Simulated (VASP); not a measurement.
# Settings for TiO₂: STM pictures by Tersoff and Hamann

TiO₂, sheet, 3 atoms in the cell. LDA, Tersoff-Hamann STM maps; PAW potentials O, Ti_sv (LDA set). VASP 6.6.1.

Wanted: mean density at the tip within 15 %; corrugation within 0.06 Å.

POSCAR:
```
TiO2
1.0
    2.9946624030      0.0000000000      0.0000000000
    1.4973312015      2.5934537167      0.0000000000
    0.0000000000      0.0000000000     17.9352701432
O Ti
2 1
Direct
    0.0000000000      0.0000000000      0.5539515192
    0.6666666667      0.6666666667      0.4460484808
    0.3333333333      0.3333333333      0.5000000000
```

The series start from k mesh: 13 × 13 × 1; Cutoff ENCUT (eV): 500; SCF threshold EDIFF (eV): 1e-7; PREC: Accurate. Each series keeps the choices made before it, and each single choice may use up half of a tolerance. Times cover all steps of a run.

## k mesh

| k mesh | Mean density at the tip, largest deviation | Corrugation, largest deviation (Å) | Time (s) |
|---|---|---|---|
| 5 × 5 × 1 | 22 % | 0.136 | 21 |
| 7 × 7 × 1 | 12 % | 0.112 | 20 |
| 10 × 10 × 1 | 12 % | 0.112 | 22 |
| 13 × 13 × 1 | 5.7 % | 0.120 | 38 |
| 17 × 17 × 1 | 2 % | 0.120 | 38 |
| 23 × 23 × 1 | 1.7 % | 0.104 | 47 |
| 29 × 29 × 1 (reference) | 0 % | 0.000 | 68 |

Chosen: 29 × 29 × 1; the next looser run is off by more than half of the tolerance, so convergence isn't shown beyond this value.

## Cutoff ENCUT (eV)

| Cutoff ENCUT (eV) | Mean density at the tip, largest deviation | Corrugation, largest deviation (Å) | Time (s) |
|---|---|---|---|
| 250 | 55 % | 2.207 | 20 |
| 300 | 15 % | 2.181 | 36 |
| 350 | 17 % | 2.367 | 36 |
| 400 | 0.61 % | 1.567 | 45 |
| 500 | 2.4 % | 0.207 | 68 |
| 600 | 2.1 % | 0.066 | 70 |
| 750 (reference) | 0 % | 0.000 | 132 |

Chosen: 750; the next looser run is off by more than half of the tolerance, so convergence isn't shown beyond this value.

## SCF threshold EDIFF (eV)

| SCF threshold EDIFF (eV) | Mean density at the tip, largest deviation | Corrugation, largest deviation (Å) | Time (s) |
|---|---|---|---|
| 0.001 | 4.2 % | 0.098 | 84 |
| 0.0001 | 6 % | 0.007 | 93 |
| 1e-5 | 2.7 % | 0.049 | 130 |
| 1e-6 | 2.6 % | 0.105 | 134 |
| 1e-7 | 0.062 % | 0.000 | 132 |
| 1e-8 (reference) | 0 % | 0.000 | 138 |

Chosen: 1e-7, the loosest value from which every tighter one stays within half of the tolerance.

## PREC

| PREC | Mean density at the tip, largest deviation | Corrugation, largest deviation (Å) | Time (s) |
|---|---|---|---|
| Accurate | 0 % | 0.000 | 132 |
| Normal | 1.1 % | 1.250 | 67 |
| Single | 20 % | 2.333 | 125 |

Chosen: Accurate; no other choice that stays within half of the tolerance saves 30 % of the time.

## All choices together

| Input | Mean density at the tip, largest deviation | Corrugation, largest deviation (Å) | Time (s) |
|---|---|---|---|
| chosen settings | 0.062 % | 0.000 | 132 |
| reference settings throughout | 0 % | 0.000 | 138 |

The chosen settings stay within the tolerance of the reference run, but the reference itself isn't shown to be converged in: k mesh, Cutoff ENCUT (eV).

Values of the reference run: Corrugation: 0.273, 0.273, 0.28, 0.175 Å.

## The input

INCAR.step1:
```
SYSTEM = TiO2
PREC = Accurate ; ENCUT = 750
EDIFF = 1E-7 ; ISMEAR = 0
SIGMA = 0.02 ; LASPH = .TRUE.
LREAL = .FALSE. ; ALGO = Normal
NELM = 120 ; LWAVE = .TRUE.
LCHARG = .FALSE. ; NBANDS = 25
KPAR = 4 ; GGA = CA
LMAXMIX = 4
```

INCAR.step2, as INCAR.step1 but for:
```
- LWAVE = .TRUE.
- KPAR = 4
+ ISTART = 1
+ LWAVE = .FALSE.
+ LPARD = .TRUE.
+ NBMOD = -2
+ EINT = -6.3410 -5.8400
```

INCAR.step3, as INCAR.step2 but for:
```
- EINT = -6.3410 -5.8400
+ EINT = -3.2472 -2.7462
```

INCAR.step4 to INCAR.step5 change the same tag again: EINT = -6.8410 -5.8400, -3.2472 -2.2462.

KPOINTS:
```
Automatic mesh
0
Gamma
  29 29 1
  0 0 0
```

Commands (each step's output is kept before the next begins):
```
cat potpaw_LDA.64/O/POTCAR potpaw_LDA.64/Ti_sv/POTCAR > POTCAR
cp INCAR.step1 INCAR
mpirun -np 4 vasp_std > vasp.out
cp INCAR.step2 INCAR
mpirun -np 1 vasp_std > vasp.out
mv PARCHG PARCHG.filled_states
cp INCAR.step3 INCAR
mpirun -np 1 vasp_std > vasp.out
mv PARCHG PARCHG.empty_states
cp INCAR.step4 INCAR
mpirun -np 1 vasp_std > vasp.out
mv PARCHG PARCHG.filled_states_2
cp INCAR.step5 INCAR
mpirun -np 1 vasp_std > vasp.out
mv PARCHG PARCHG.empty_states_2
```

Limits: the tip is a point and the surface isn't relaxed.

The chosen input took VASP 6.6.1 132 s on 4 cores (Intel Xeon 6975P-C (Granite Rapids)), a shared host.

## An input that fails: window far above the bands computed

It ends without the result that was asked for.

Changes against the starting input:
```
(step 2)
- NBMOD = -2
- EINT = -6.3331 -5.8321
+ NBMOD = -3
+ EINT = 30 31
(step 3)
- NBMOD = -2
- EINT = -3.2442 -2.7432
+ NBMOD = -3
+ EINT = 30 31
(step 4)
- NBMOD = -2
- EINT = -6.8331 -5.8321
+ NBMOD = -3
+ EINT = 30 31
(step 5)
- NBMOD = -2
- EINT = -3.2442 -2.2432
+ NBMOD = -3
+ EINT = 30 31
```
